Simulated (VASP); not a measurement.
# LiRu12 (a cell with a defect) in VASP: single point with PBE

Aim: the single point of LiRu12 (a cell with a defect) with PBE.

Program: VASP 6.6.1. These are calculated values, not measurements. Logs are shortened: lines on timing, memory, paths and dates and some standing lists are left out, and cuts for length are marked.

## 1. The cell of the first run

The cell holds a defect, 13 atoms: a = 5.400 Å, b = 8.100 Å, c = 4.277 Å, α = 90.00°, β = 90.00°, γ = 120.00°.

## 2. Single point, PBE

File INCAR:

```
SYSTEM = LiRu12
PREC = Accurate ; ENCUT = 650
EDIFF = 1E-6 ; ISMEAR = 0
SIGMA = 0.15 ; LREAL = .FALSE.
LASPH = .TRUE. ; NELM = 120
ALGO = Normal ; ISIF = 2
LWAVE = .FALSE. ; LCHARG = .FALSE.
GGA = PE ; NBANDS = 98
GGA_COMPAT = .FALSE.
```

File KPOINTS:

```
Automatic mesh
0
G
  4 3 4
  0 0 0
```

File POSCAR:

```
LiRu12
1.0
    5.4000000000      0.0000000000      0.0000000000
   -4.0500000000      7.0148060000      0.0000000000
    0.0000000000      0.0000000000      4.2768000000
Ru Li
12 1
Direct
   -0.0120135372      0.0087328146     -0.0078374018
    0.1543852168      0.2309516471      0.4718855219
   -0.0015434112      0.3310110073     -0.0369706322
    0.1820018424      0.5774570245      0.5150549476
    0.0025209612      0.6956225161     -0.0316065750
    0.1549507288      0.8978992434      0.4807788533
    0.4874758712      0.0083085690     -0.0020141227
    0.6399152260      0.2105728940      0.5103273475
    0.4603639559      0.3287050276     -0.0363622334
    0.6439503800      0.5751553215      0.5156776094
    0.4879474577      0.6751516720      0.0068177142
    0.6543544567      0.8974037201      0.4865520950
    0.8211889026      0.4530859442      1.2393123363
```

Potentials or basis: VASP PAW PBE potentials, release 64 (Ru_pv, Li_sv).

Launch:

```console
> cat potpaw_PBE.64/Ru_pv/POTCAR potpaw_PBE.64/Li_sv/POTCAR > POTCAR
> mpirun -np 1 vasp_std > vasp.out
```

OUTCAR:

```text
SYSTEM = LiRu12
   PREC = Accurate
   ENCUT = 650
   EDIFF = 1E-6
   ISMEAR = 0
   LREAL = .FALSE.
   LASPH = .TRUE.
   NELM = 120
   ISIF = 2
   GGA = PE

 ion  position               nearest neighbor table
   1  0.988  0.009  0.992-   9 2.57   2 2.58   5 2.58   3 2.59   6 2.61  12 2.63  12 2.67   6 2.69
                             7 2.70   7 2.70  11 2.70   2 2.72
   2  0.154  0.231  0.472-   3 2.54   9 2.54   1 2.58   9 2.60   3 2.60   6 2.70  12 2.70   8 2.70
                             8 2.71   1 2.72  10 2.73   4 2.74
   3  0.998  0.331  0.963-  13 2.06   9 2.50   2 2.54   8 2.56   4 2.58   1 2.59   2 2.60   7 2.69
                            11 2.72   8 2.88   9 2.90   4 2.93   5 2.94
   4  0.182  0.577  0.515-  13 2.06  10 2.50  11 2.54   5 2.56  12 2.57   3 2.58  11 2.60   6 2.68
                             2 2.74   5 2.87  10 2.90   3 2.93   8 2.95
   5  0.003  0.696  0.968-  13 2.06   6 2.52   4 2.56  10 2.56   1 2.58   7 2.58   6 2.61  11 2.70
                            11 2.71   4 2.87  10 2.88   3 2.94   9 2.95
   6  0.155  0.898  0.481-   5 2.52   8 2.58   7 2.58   1 2.61   5 2.61   4 2.68   1 2.69  10 2.69
                            12 2.70   2 2.70  12 2.70   7 2.70
   7  0.487  0.008  0.998-   8 2.52   5 2.58   6 2.58  12 2.61   8 2.61   9 2.68  12 2.69   3 2.69
                             1 2.70  11 2.70   1 2.70   6 2.70
   8  0.640  0.211  0.510-  13 2.06   7 2.52   9 2.56   3 2.56  12 2.58   6 2.58   7 2.61   2 2.70
                             2 2.71   9 2.87   3 2.88  10 2.94   4 2.95
   9  0.460  0.329  0.964-  13 2.06   3 2.50   2 2.54   8 2.56   1 2.57  10 2.58   2 2.60   7 2.68
                            11 2.74   8 2.87   3 2.90  10 2.93   5 2.95
  10  0.644  0.575  0.516-  13 2.06   4 2.50  11 2.54   5 2.56   9 2.58  12 2.59  11 2.60   6 2.69
                             2 2.73   5 2.88   4 2.90   9 2.93   8 2.94
  11  0.488  0.675  0.007-  10 2.54   4 2.54  12 2.58   4 2.60  10 2.60   7 2.70   1 2.70   5 2.70
                             5 2.71  12 2.72   3 2.72   9 2.74
  12  0.654  0.897  0.487-   4 2.57  11 2.58   8 2.58  10 2.59   7 2.61   1 2.63   1 2.67   7 2.69
                             6 2.70   6 2.70   2 2.70  11 2.72
  13  0.821  0.453  0.239-   3 2.06  10 2.06   5 2.06   8 2.06   9 2.06   4 2.06

  LATTYP: Found a simple monoclinic cell.
 ALAT       =     5.4000000000
 B/A-ratio  =     0.7920000000
 C/A-ratio  =     1.3228756972
 COS(beta)  =    -0.1889822305

  Lattice vectors:

 A1 = (   5.4000000000,   0.0000000000,   0.0000000000)
 A2 = (   0.0000000000,   0.0000000000,   4.2768000000)
 A3 = (  -1.3500000000,  -7.0148060000,   0.0000000000)

Analysis of symmetry for initial positions (statically):
=====================================================================
 Subroutine PRICEL returns:
 Original cell was already a primitive cell.

 Routine SETGRP: Setting up the symmetry group for a
 simple monoclinic supercell.

 Subroutine GETGRP returns: Found  1 space group operations
 (whereof  1 operations were pure point group operations)
 out of a pool of  4 trial point group operations.

The static configuration has the point symmetry C_1 .

Analysis of symmetry for dynamics (positions and initial velocities):
=====================================================================
 Subroutine PRICEL returns:
 Original cell was already a primitive cell.

 Routine SETGRP: Setting up the symmetry group for a
 simple monoclinic supercell.

 Subroutine GETGRP returns: Found  1 space group operations
 (whereof  1 operations were pure point group operations)
 out of a pool of  4 trial point group operations.

The dynamic configuration has the point symmetry C_1 .

 Subroutine INISYM returns: Found  1 space group operations
 (whereof  1 operations are pure point group operations),
 and found     1 'primitive' translations

----------------------------------------------------------------------------------------

                                     Primitive cell

  volume of cell :     162.0050

  direct lattice vectors                    reciprocal lattice vectors
     5.400000000  0.000000000  0.000000000     0.185185185  0.106916713  0.000000000
    -4.050000000  7.014806000  0.000000000     0.000000000  0.142555617  0.000000000
     0.000000000  0.000000000  4.276800000     0.000000000  0.000000000  0.233819678

  length of vectors
     5.400000000  8.100000199  4.276800000     0.213833431  0.142555617  0.233819678

  position of ions in fractional coordinates (direct lattice)
     0.987986463  0.008732815  0.992162598
     0.154385217  0.230951647  0.471885522
     0.998456589  0.331011007  0.963029368
     0.182001842  0.577457024  0.515054948
     0.002520961  0.695622516  0.968393425
     0.154950729  0.897899243  0.480778853
     0.487475871  0.008308569  0.997985877
     0.639915226  0.210572894  0.510327348
     0.460363956  0.328705028  0.963637767
     0.643950380  0.575155321  0.515677609
     0.487947458  0.675151672  0.006817714
     0.654354457  0.897403720  0.486552095
     0.821188903  0.453085944  0.239312336

  ion indices of the primitive-cell ions
   primitive index   ion index
                 1           1
                 2           2
                 3           3
                 4           4
                 5           5
                 6           6
                 7           7
                 8           8
                 9           9
                10          10
                11          11
                12          12
                13          13

----------------------------------------------------------------------------------------

 KPOINTS: Automatic mesh

Automatic generation of k-mesh.
 Grid dimensions read from file:
 generate k-points for:    4    3    4

 Generating k-lattice:

  Cartesian coordinates                     Fractional coordinates (reciprocal lattice)
     0.046296296  0.026729178  0.000000000     0.250000000 -0.000000000  0.000000000
     0.000000000  0.047518539  0.000000000     0.000000000  0.333333333  0.000000000
     0.000000000  0.000000000  0.058454920     0.000000000  0.000000000  0.250000000

  Length of vectors
     0.053458358  0.047518539  0.058454920

  Shift w.r.t. Gamma in fractional coordinates (k-lattice)
     0.000000000  0.000000000  0.000000000

 Subroutine IBZKPT returns following result:
 ===========================================

 Found     26 irreducible k-points:

 Following reciprocal coordinates:
            Coordinates               Weight
  0.000000  0.000000  0.000000      1.000000
  0.250000  0.000000  0.000000      2.000000
  0.500000  0.000000  0.000000      1.000000
  0.000000  0.333333  0.000000      2.000000
  0.250000  0.333333  0.000000      2.000000
  0.500000  0.333333  0.000000      2.000000
[... 16 lines left out ...]
  0.000000  0.333333  0.500000      2.000000
  0.250000  0.333333  0.500000      2.000000
 [... further k-points ...]
   k-points           NKPTS =     26   k-points in BZ     NKDIM =     26   number of bands    NBANDS=     98
   number of dos      NEDOS =    301   number of ions     NIONS =     13
   total plane-waves  NPLWV = 120960
   dimension x,y,z NGX =    48 NGY =   70 NGZ =   36
   dimension x,y,z NGXF=    96 NGYF=  140 NGZF=   72
   ions per type =              12   1
   NGX,Y,Z   is equivalent  to a cutoff of  14.78, 14.37, 13.99 a.u.
   NGXF,Y,Z  is equivalent  to a cutoff of  29.55, 28.73, 27.99 a.u.
 SYSTEM =  LiRu12
   PREC   = accura    normal or accurate (medium, high low for compatibility)
   ISTART =      0    job   : 0-new  1-cont  2-samecut
   ICHARG =      2    charge: 1-file 2-atom 10-const
   ISPIN  =      1    spin polarized calculation?
   LNONCOLLINEAR =      F non collinear calculations
   LSORBIT =      F    spin-orbit coupling
   LASPH  =      T    aspherical Exc in radial PAW
   ENCUT  =  650.0 eV  47.77 Ry    6.91 a.u.  11.23 16.84  8.89*2*pi/ulx,y,z
   NELM   =    120;   NELMIN=  2; NELMDL= -5     # of ELM steps
   EDIFF  = 0.1E-05   stopping-criterion for ELM
   LREAL  =      F    real-space projection
   EDIFFG = 0.1E-04   stopping-criterion for IOM
   NSW    =      0    number of steps for IOM
   IBRION =     -1    ionic relax: 0-MD 1-quasi-New 2-CG
   NFREE  =      0    steps in history (QN), initial steepest desc. (CG)
   ISIF   =      2    stress and relaxation
   ISYM   =      2    0-nonsym 1-usesym 2-fastsym
   POTIM  = 0.5000    time-step for ionic-motion
   TEBEG  =    0.0;   TEEND  =   0.0 temperature during run
   PSTRESS=    0.0 pullay stress
   NELECT =     171.0000    total number of electrons
   NUPDOWN=      -1.0000    fix difference up-down
   EMIN   =  10.00;   EMAX   =-10.00  energy-range for DOS
   EFERMI =   0.00;   METHOD = LEGACY
   ISMEAR =     0;   SIGMA  =   0.15  broadening in eV -4-tet -1-fermi 0-gaus
   EFERMI_NEDOS =   21; number of points for ismear=-14 and -15
   IALGO  =     38    algorithm
   IMIX   =      4    mixing-type and parameters
     AMIX     =   0.40;   BMIX     =  1.00
     AMIX_MAG =   1.60;   BMIX_MAG =  1.00
  volume/ion in A,a.u.               =      12.46        84.10
  Fermi-wavevector in a.u.,A,eV,Ry     =   1.666853  3.149896 37.802432  2.778400
  Thomas-Fermi vector in A             =   2.752977
   LORBIT       =      0    0 simple, 1 ext, 2 COOP (PROOUT), +10 PAW based schemes
   GGA     = PE    functional components
   LHFCALC =     F    Hartree Fock is set to
   AEXX    =    0.0000 exact exchange contribution
   IVDW    =     0    specifies the selected vdW correction
   LEPSILON=     F    determine dielectric tensor
   LRPA    =     F    only Hartree local field effects (RPA)
 non-spin polarized calculation
 Gauss-broadening in eV      SIGMA  =   0.15
  energy-cutoff  :      650.00
  volume of cell :      162.00
 maximum number of plane-waves:      6124
 NGX is ok and might be reduce to    48
   NGX = 23   NGY = 33   NGZ = 17

 number of electron     171.0000000 magnetization

 Free energy of the ion-electron system (eV)
  ---------------------------------------------------
  ext. energy  EPLUGINS =         0.00000000
  ---------------------------------------------------
  free energy    TOTEN  =      -107.63696891 eV

  energy without entropy =     -107.53922623  energy(sigma->0) =     -107.58809757

 E-fermi :  13.4539     XC(G=0): -14.2433

 val. band max:       13.4243489675   @ k =   0.0000   0.0000   0.2500
 cond. band min:      13.4650292638   @ k =   0.0000   0.3333   0.0000
 fundamental gap:      0.0406802963
 Fermi energy:        13.4538675641

 k-point     1 :       0.0000    0.0000    0.0000
  band No.  band energies     occupation
      1     -32.3700      2.00000
      2     -30.4383      2.00000
      3     -30.2280      2.00000
      4     -30.2211      2.00000
      5     -30.1808      2.00000
      6     -30.1647      2.00000
[... 89 lines left out ...]
     96      14.9393      0.00000
     97      15.0465      0.00000

 k-point     2 :       0.2500    0.0000    0.0000
  band No.  band energies     occupation
      1     -32.3627      2.00000
      2     -30.3989      2.00000
      3     -30.2389      2.00000
      4     -30.1780      2.00000
      5     -30.1651      2.00000
      6     -30.1370      2.00000
[... 2189 lines left out ...]
     96      14.8381      0.00000
     97      14.9014      0.00000

 k-point    24 :       0.2500    0.3333    0.5000
  band No.  band energies     occupation
      1     -32.3618      2.00000
      2     -30.3661      2.00000
      3     -30.3091      2.00000
      4     -30.2981      2.00000
      5     -30.2586      2.00000
      6     -30.2418      2.00000
[... 89 lines left out ...]
     96      14.7351      0.00000
     97      14.7927      0.00000

 [... further k-points ...]

 [bands above 97 left out]

------------------------ aborting loop because EDIFF is reached ----------------------------------------

  FORCE on cell =-STRESS in cart. coord.  units (eV):
  Direction    XX          YY          ZZ          XY          YZ          ZX
  --------------------------------------------------------------------------------------
  -------------------------------------------------------------------------------------
  Total       26.3500873     27.2783780     28.1303251      0.2490908      0.4223717     -0.2201510
  in kB      260.5939171    269.7744152    278.1998985      2.4634280      4.1771203     -2.1772232
  external PRESSURE =     269.5227436 kB  Pullay stress =       0.0000000 kB

 VOLUME and BASIS-vectors are now :
 -----------------------------------------------------------------------------
  energy-cutoff  :      650.00
  volume of cell :      162.00
      direct lattice vectors                 reciprocal lattice vectors
     5.400000000  0.000000000  0.000000000     0.185185185  0.106916713  0.000000000
    -4.050000000  7.014806000  0.000000000     0.000000000  0.142555617  0.000000000
     0.000000000  0.000000000  4.276800000     0.000000000  0.000000000  0.233819678

 POSITION                                       TOTAL-FORCE (eV/Angst)
 -----------------------------------------------------------------------------------
      5.29976      0.06126      4.24328        -0.000857     -0.011264     -0.007972
     -0.10167      1.62008      2.01816         0.001341      0.007916      0.004935
      4.05107      2.32198      4.11868         0.006074     -0.008273     -0.007792
     -1.35589      4.05075      2.20279         0.007335      0.007956      0.007000
     -2.80366      4.87966      4.14163         0.000036      0.009034     -0.004490
     -2.79976      6.29859      2.05619        -0.004554     -0.007024      0.001166
      2.59872      0.05828      4.26819         0.004137      0.004350     -0.003740
      2.60272      1.47713      2.18257        -0.000438     -0.010399      0.004871
      1.15471      2.30580      4.12129        -0.006960     -0.010611     -0.006811
      1.14795      4.03460      2.20545        -0.007048      0.007550      0.008229
     -0.09945      4.73606      0.02916        -0.001303     -0.001959     -0.003528
     -0.10097      6.29511      2.08089         0.001881      0.012963      0.008059
      2.59942      3.17831      1.02349         0.000355     -0.000239      0.000073
 -----------------------------------------------------------------------------------
    total drift:                                0.000072     -0.000022     -0.000533

  FREE ENERGIE OF THE ION-ELECTRON SYSTEM (eV)
  ---------------------------------------------------
  free  energy   TOTEN  =      -107.6369689054 eV

  energy  without entropy=     -107.5392262284  energy(sigma->0) =     -107.58809757
```

Run time: 11 min. Hardware: 1 thread of Intel Xeon Platinum 8488C (Sapphire Rapids), shared host; peak memory 0.57 GiB.

Results:

* Free energy: -107.6370 eV
* Pressure: 27.0 GPa
* Largest force: 0.015 eV/Å
* Band gap on the k mesh: zero (an odd number of electrons rules out a gap without spin polarisation)

Forces on the atoms (eV/Å):
```
Ru  -0.001 -0.011 -0.008
Ru   0.001  0.008  0.005
Ru   0.006 -0.008 -0.008
Ru   0.007  0.008  0.007
Ru   0.000  0.009 -0.004
Ru  -0.005 -0.007  0.001
Ru   0.004  0.004 -0.004
Ru   0.000 -0.010  0.005
Ru  -0.007 -0.011 -0.007
Ru  -0.007  0.008  0.008
Ru  -0.001 -0.002 -0.004
Ru   0.002  0.013  0.008
Li   0.000  0.000  0.000
```

Caveat: the k points lie up to 0.37 Å⁻¹ apart, too coarse for converged energies and pressures of a metal.

The gap in the log of VASP goes by the Fermi energy; the results here count the filled bands.